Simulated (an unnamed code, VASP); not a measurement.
# Zr2CO2 (Zr2CO2 MXene, 4 layers) in two plane-wave programs, part 2 of 2

One calculation is typed for both programs; each brings its own data sets. How far apart do they land? Of the first pair: The structure shown is the start of the unnamed-code relaxation below; VASP solves that cell, so the two are compared at the walk's first step.

VASP 6.6.1 and the unnamed code.

So far: The starting structure; the unnamed code: relaxation, PBE with D3(BJ).

## 3. VASP: single point, PBE with D3(BJ), start cell, pair 1

Level of this step: PBE with D3(BJ); plane waves and PAW (C, Zr_sv, O) (VASP).

The same cell, functional, mesh and smearing now go to VASP, with its own data sets.

Lines of VASP's logs that name or quote its potential files are left out.

The input, INCAR:

```
SYSTEM = Zr2CO2
PREC = Accurate
ENCUT = 520
EDIFF = 1E-06
NELM = 120
ISMEAR = 0
SIGMA = 0.05
LREAL = Auto
ALGO = Normal
GGA = PE
IVDW = 12
NBANDS = 376
LASPH = .TRUE.
LORBIT = 11
LWAVE = .FALSE.
LCHARG = .FALSE.
ISIF = 2
GGA_COMPAT = .FALSE.
EFERMI = MIDGAP
KPAR = 4
```

The input, POSCAR:

```
Zr2CO2
1.0
    6.7524000000      0.0000000000      0.0000000000
   -3.3762000000      5.8477500000      0.0000000000
    0.0000000000      0.0000000000     40.7800000000
C Zr O
16 32 32
Direct
    0.0040396526      0.0001710059      0.2283496812
    0.0035034945      0.5016459322      0.2282000981
    0.4975083668      0.9955794964      0.2283006376
    0.4971679887      0.4989269377      0.2279401667
    0.0826469311      0.1677226284      0.4104389407
    0.0857740922      0.6698302766      0.4103408534
    0.5844292730      0.1679107349      0.4104610103
    0.5829722588      0.6668034714      0.4103997057
    0.9998099755      0.0021375743      0.5900294262
    0.9997841270      0.5003975888      0.5899190780
    0.5025800955      0.0010431362      0.5899705738
    0.5015172173      0.5029455774      0.5898994605
    0.0841097663      0.1695523919      0.7722609122
    0.0838885651      0.6647856013      0.7717091712
    0.5844961627      0.1685776581      0.7720794507
    0.5857773583      0.6663417554      0.7716797450
    0.1670389336      0.3349664401      0.2619298676
    0.3320159627      0.1634987816      0.1944801373
    0.1671522250      0.8351930230      0.2614394311
    0.3312149098      0.6648882049      0.1941490927
    0.6676949713      0.3345902270      0.2615399706
    0.8317342200      0.1671412082      0.1940706229
    0.6669695993      0.8342353897      0.2615203531
    0.8358568106      0.6686332350      0.1946591466
    0.2498814906      0.4987559318      0.4442692496
    0.4216534182      0.3354281561      0.3765693968
    0.2515379461      0.0016245565      0.4443207455
    0.4157190090      0.8333632594      0.3766797450
    0.7485460111      0.4978324997      0.4439504659
    0.9189615109      0.3323842504      0.3763805787
    0.7501711704      0.0007866273      0.4440804316
    0.9163419529      0.8343721944      0.3769396763
    0.1663322079      0.3353597538      0.6230407062
    0.3323022992      0.1661151725      0.5568293281
    0.1648009814      0.8338078748      0.6233496812
    0.3358634752      0.6666324655      0.5562089259
    0.6650203732      0.3336838955      0.6230505150
    0.8320727894      0.1646787226      0.5565988230
    0.6634336682      0.8299773417      0.6235507602
    0.8307127774      0.6655722286      0.5564001962
    0.2487832929      0.4987217306      0.8053089750
    0.4194013475      0.3372921209      0.7385703776
    0.2499046969      0.9987431063      0.8058092202
    0.4169143294      0.8341840879      0.7390093183
    0.7494096793      0.5028771750      0.8052501226
    0.9152382193      0.3328459664      0.7381804806
    0.7511498284      0.0010260357      0.8059906817
    0.9196524629      0.8359283485      0.7382295243
    0.3355075856      0.1665426874      0.2841907798
    0.1688015989      0.3358556710      0.1715105444
    0.3359308143      0.6669744774      0.2843305542
    0.1633669107      0.8342866915      0.1713609613
    0.8343821039      0.1682014450      0.2844090240
    0.6660123281      0.3344534223      0.1715301618
    0.8356402687      0.6668376726      0.2846297205
    0.6660616348      0.8341669873      0.1721088769
    0.4144381746      0.3319567355      0.4666503188
    0.2515495328      0.5009961096      0.3541809711
    0.4171128278      0.8349365140      0.4667999019
    0.2487550330      0.9981616861      0.3535507602
    0.9180550267      0.3363173870      0.4666405101
    0.7485579598      0.4993373520      0.3538891614
    0.9187971482      0.8349878158      0.4670696420
    0.7482042511      0.9951348809      0.3539308485
    0.3352013317      0.1670557052      0.6462702305
    0.1673634718      0.3330682741      0.5334404120
    0.3368143998      0.6688897439      0.6464492398
    0.1655785650      0.8340301825      0.5334404120
    0.8355769749      0.1693471848      0.6461598823
    0.6671247214      0.3343679193      0.5334502207
    0.8348380975      0.6663588560      0.6463094654
    0.6682211649      0.8315847976      0.5334306032
    0.4168919777      0.3318883331      0.8284404120
    0.2483237915      0.5007053995      0.7156302109
    0.4201339759      0.8349365140      0.8277709662
    0.2491116459      0.9967423368      0.7154904365
    0.9155166958      0.3326920610      0.8280308975
    0.7487660278      0.4982429139      0.7149092692
    0.9198057543      0.8361164550      0.8283692987
    0.7499648780      0.9997520414      0.7154806278
```

The input, KPOINTS:

```
Automatic mesh
0
Gamma
2 2 1
0 0 0
```

PAW data sets: C, Zr_sv and O (PBE family, release 64).

Command:

```sh
$ mpirun -np 8 vasp_std
```

Numbers of over 12 decimals in the logs are rounded to 6 here.

The program printed:

```text
[banner, memory and clock lines left out]
running    8 mpi-ranks, on    1 nodes
[...]
|                                                                             |
|           W    W    AA    RRRRR   N    N  II  N    N   GGGG   !!!           |
|           W    W   A  A   R    R  NN   N  II  NN   N  G    G  !!!           |
|           W    W  A    A  R    R  N N  N  II  N N  N  G       !!!           |
|           W WW W  AAAAAA  RRRRR   N  N N  II  N  N N  G  GGG   !            |
|           WW  WW  A    A  R   R   N   NN  II  N   NN  G    G                |
|           W    W  A    A  R    R  N    N  II  N    N   GGGG   !!!           |
|                                                                             |
|     For optimal performance we recommend to set                             |
|       NCORE = 2 up to number-of-cores-per-socket                            |
|     NCORE specifies how many cores store one orbital (NPAR=cpu/NCORE).      |
|     This setting can greatly improve the performance of VASP for DFT.       |
|     The default, NCORE=1 might be grossly inefficient on modern             |
|     multi-core architectures or massively parallel machines. Do your        |
|     Unfortunately you need to use the default for GW and RPA                |
|     calculations (for HF NCORE is supported but not extensively tested      |
|     yet).                                                                   |
|                                                                             |

 LDA part: xc-table for (Slater+PW92), standard interpolation
 POSCAR, INCAR and KPOINTS ok, starting setup
[...]
entering main loop
       N       E                     dE             d eps       ncg     rms          rms(c)
DAV:   1     0.721527413779E+04    0.72153E+04   -0.33658E+05  3088   0.163E+03
DAV:   2    -0.495205152489E+02   -0.72648E+04   -0.70342E+04  3504   0.480E+02
DAV:   3    -0.829469810284E+03   -0.77995E+03   -0.77182E+03  3936   0.141E+02
DAV:   4    -0.904418139834E+03   -0.74948E+02   -0.74864E+02  5008   0.366E+01
[...]
DAV:  25    -0.754662542648E+03   -0.98247E-05   -0.36125E-07  1936   0.608E-04    0.347E-04
DAV:  26    -0.754662545942E+03   -0.32945E-05   -0.19232E-07  1840   0.438E-04    0.162E-04
DAV:  27    -0.754662546604E+03   -0.66141E-06   -0.47362E-08  1768   0.300E-04
   1 F= -.77401080E+03 E0= -.77401080E+03  d E =-.219856E-29
```

From OUTCAR (step 3):

```text
  FREE ENERGIE OF THE ION-ELECTRON SYSTEM (eV)
  ---------------------------------------------------
  free  energy   TOTEN  =      -774.0108009868 eV

  energy  without entropy=     -774.0108009868  energy(sigma->0) =     -774.01080099
```

## 4. Differences

Known differences besides the potentials themselves: the cutoff is 420 eV in the unnamed code and 520 eV in VASP (PREC = Accurate, projectors in real space). Total energies have different zeros and are not compared.

Forces on 10 of the 80 atoms, those with the largest forces and the largest differences (eV/Å; atoms numbered as in POSCAR):

```tsv
atom	unnamed code x, y, z	VASP x, y, z
Zr33	-0.205, -0.205, 1.146	-0.204, -0.206, 1.143
Zr34	-0.023, -0.162, -1.251	-0.022, -0.162, -1.248
Zr36	-0.442, -0.001, -0.968	-0.445, -0.002, -0.968
Zr37	0.309, -0.142, 1.187	0.311, -0.141, 1.183
Zr39	0.066, 0.416, 1.014	0.070, 0.420, 1.011
Zr40	0.378, 0.017, -1.065	0.381, 0.016, -1.063
Zr44	-0.054, -0.006, -1.175	-0.053, -0.006, -1.173
O65	-0.092, 0.113, -0.795	-0.093, 0.111, -0.769
O67	-0.127, 0.037, -0.783	-0.133, 0.035, -0.758
O71	-0.086, 0.160, -0.760	-0.086, 0.159, -0.734
```

The forces differ by 8.0 meV/Å r.m.s., which is 2.0 % of the r.m.s. force of 0.402 eV/Å (both taken over all components). Where the cell holds vacuum, a pressure given here is an average over it and none of the material.

## 5. The unnamed code: relaxation, PBE with D3(BJ)

This run makes the geometry at which the two programs are then compared.

The structure compared here is the end of the unnamed-code relaxation.

This is the run of step 2 again, met here at its other cell.

## 6. VASP: single point, PBE with D3(BJ), relaxed atoms in a fixed cell, pair 2

The same cell, functional, mesh and smearing now go to VASP, with its own data sets.

INCAR is that of step 3.

The input, POSCAR:

```
Zr2CO2
1.0
    6.7524000000      0.0000000000      0.0000000000
   -3.3762000000      5.8477500000      0.0000000000
    0.0000000000      0.0000000000     40.7800000000
C Zr O
16 32 32
Direct
    0.0419400000      0.0834800000      0.2802600000
    0.0419500000      0.5834500000      0.2802500000
    0.5419300000      0.0834500000      0.2802600000
    0.5419500000      0.5834500000      0.2802600000
    0.0420000000      0.0835900000      0.4268200000
    0.0420200000      0.5836600000      0.4268200000
    0.5420000000      0.0835900000      0.4268100000
    0.5420400000      0.5836700000      0.4268300000
    0.0421100000      0.0837400000      0.5732900000
    0.0421000000      0.5837500000      0.5732800000
    0.5421200000      0.0837700000      0.5732800000
    0.5421200000      0.5837200000      0.5732800000
    0.0421700000      0.0838500000      0.7198500000
    0.0421800000      0.5838900000      0.7198500000
    0.5421800000      0.0838600000      0.7198500000
    0.5421900000      0.5839100000      0.7198500000
    0.2086000000      0.4168400000      0.3140500000
    0.3752300000      0.2501300000      0.2464300000
    0.2086100000      0.9168400000      0.3140600000
    0.3752200000      0.7501400000      0.2464300000
    0.7085900000      0.4168400000      0.3140500000
    0.8752600000      0.2501300000      0.2464300000
    0.7086000000      0.9168400000      0.3140600000
    0.8752200000      0.7501300000      0.2464300000
    0.2086900000      0.4169400000      0.4606200000
    0.3753100000      0.2501800000      0.3930300000
    0.2086900000      0.9169400000      0.4606100000
    0.3753100000      0.7501900000      0.3930300000
    0.7086900000      0.4169400000      0.4606200000
    0.8753100000      0.2502000000      0.3930200000
    0.7086800000      0.9169300000      0.4606100000
    0.8753200000      0.7501800000      0.3930300000
    0.2087800000      0.4171700000      0.6070800000
    0.3753900000      0.2504000000      0.5395000000
    0.2087500000      0.9171300000      0.6070700000
    0.3753900000      0.7504000000      0.5394800000
    0.7087700000      0.4171700000      0.6070700000
    0.8753800000      0.2503900000      0.5394900000
    0.7087700000      0.9171400000      0.6070800000
    0.8753900000      0.7504100000      0.5394900000
    0.2088400000      0.4172800000      0.7536700000
    0.3754800000      0.2505400000      0.6860400000
    0.2088300000      0.9172700000      0.7536700000
    0.3755000000      0.7505500000      0.6860600000
    0.7088500000      0.4172700000      0.7536700000
    0.8754800000      0.2505400000      0.6860400000
    0.7088400000      0.9172700000      0.7536700000
    0.8754800000      0.7505500000      0.6860500000
    0.3752800000      0.2501600000      0.3342300000
    0.2086100000      0.4167900000      0.2248800000
    0.3752700000      0.7501500000      0.3342300000
    0.2086000000      0.9167900000      0.2248800000
    0.8752900000      0.2501800000      0.3342300000
    0.7085900000      0.4167900000      0.2248800000
    0.8752900000      0.7501600000      0.3342200000
    0.7085900000      0.9167800000      0.2248800000
    0.3753700000      0.2503000000      0.4807700000
    0.2086600000      0.4168800000      0.3728600000
    0.3753600000      0.7503200000      0.4807800000
    0.2086400000      0.9168900000      0.3728600000
    0.8753600000      0.2503100000      0.4807700000
    0.7086400000      0.4168900000      0.3728600000
    0.8753800000      0.7503200000      0.4807800000
    0.7086500000      0.9168700000      0.3728500000
    0.3754600000      0.2504700000      0.6272500000
    0.2087400000      0.4170400000      0.5193300000
    0.3754600000      0.7504800000      0.6272400000
    0.2087300000      0.9170500000      0.5193400000
    0.8754500000      0.2504800000      0.6272500000
    0.7087400000      0.4170500000      0.5193300000
    0.8754600000      0.7504700000      0.6272500000
    0.7087400000      0.9170300000      0.5193400000
    0.3755200000      0.2505800000      0.7752200000
    0.2088200000      0.4171900000      0.6658700000
    0.3755100000      0.7505600000      0.7752200000
    0.2088300000      0.9172000000      0.6658800000
    0.8755200000      0.2505800000      0.7752200000
    0.7088200000      0.4171900000      0.6658800000
    0.8755100000      0.7505500000      0.7752200000
    0.7088300000      0.9172200000      0.6658800000
```

KPOINTS is that of step 3.

Command:

```sh
$ mpirun -np 8 vasp_std
```

The program printed:

```text
[banner, memory and clock lines left out]
running    8 mpi-ranks, on    1 nodes
[...]
[... a notice as in an earlier step ...]

 LDA part: xc-table for (Slater+PW92), standard interpolation
 POSCAR, INCAR and KPOINTS ok, starting setup
[...]
entering main loop
       N       E                     dE             d eps       ncg     rms          rms(c)
DAV:   1     0.754320199337E+04    0.75432E+04   -0.33896E+05  3072   0.163E+03
DAV:   2    -0.247821937010E+02   -0.75680E+04   -0.73422E+04  3544   0.488E+02
DAV:   3    -0.825744178117E+03   -0.80096E+03   -0.79250E+03  3856   0.145E+02
DAV:   4    -0.906070589058E+03   -0.80326E+02   -0.80232E+02  5208   0.381E+01
[...]
DAV:  27    -0.757283377831E+03   -0.21634E-05    0.25847E-08  1832   0.327E-04    0.174E-04
DAV:  28    -0.757283379003E+03   -0.11718E-05    0.49902E-08  1800   0.218E-04    0.115E-04
DAV:  29    -0.757283379169E+03   -0.16589E-06    0.75264E-08  1720   0.148E-04
   1 F= -.78027362E+03 E0= -.78027362E+03  d E =-.372223E-25
```

OUTCAR, selected parts (step 6):

```text
  FREE ENERGIE OF THE ION-ELECTRON SYSTEM (eV)
  ---------------------------------------------------
  free  energy   TOTEN  =      -780.2736158044 eV

  energy  without entropy=     -780.2736158044  energy(sigma->0) =     -780.27361580
```

## 7. Side by side

Both answers:

```tsv
quantity	unnamed code	VASP	difference
gap on the k mesh (eV)	0.748	0.743	+0.005
```

The largest component of a force difference here is 25 meV/Å. A gap on the mesh is an upper bound, since the band edges may lie between its points. Where the cell holds vacuum, a pressure given here is an average over it and none of the material.

## 8. What came out

* r.m.s. force difference (single point, PBE with D3(BJ), start cell, pair 1): 2.0 % of the r.m.s. force
* difference in gap on the k mesh (single point, PBE with D3(BJ), relaxed atoms in a fixed cell, pair 2): 0.0047 eV
* r.m.s. force difference (single point, PBE with D3(BJ), relaxed atoms in a fixed cell, pair 2): 9.1 meV/Å

**Reading.** The r.m.s. force difference is 9.1 meV/Å (single point, PBE with D3(BJ), relaxed atoms in a fixed cell, pair 2), within the 12 meV/Å picked in this series as the mark of a large difference. Such differences can come from data sets, numerical settings and the points named under the comparisons, not from the functional's error against experiment.

[Lines on the potential files, build, host, timing and source positions are cut from VASP's logs without a mark.]

[Logs are printed without paths, hosts, clocks, repeated set-up lines and the standing remarks that a program may print on its own settings, such as how far it seeks lower states.]

[Hosts, paths, dates, database ids (printed as entryN), source tags and the programs' standing remarks are cut or masked in the printed files.]

[VASP runs that did not converge can be left out without a line of their own.]
